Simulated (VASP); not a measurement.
Level of theory: PBEsol GGA, VASP's PBE PAW potentials (set 64) (plane waves; VASP 6.6.1).

Gaps are without spin-orbit coupling.

```json
{
 "volume_per_atom": "33.77 Å³/atom",
 "band gap (over mesh and band path)": "5.21 eV",
 "smallest direct gap (over mesh and band path)": "5.21 eV",
 "hill_bulk_modulus": "18.7 GPa",
 "hill_shear_modulus": "11.0 GPa"
}
```

Problem. Which relaxed crystal gives these values?
(A) AlSb, F-43m (216)
(B) ZrO2, Fm-3m (225)
(C) CsCl, Pm-3m (221)
(D) CsBr, Pm-3m (221)

Solution. C, CsCl, Pm-3m (221)
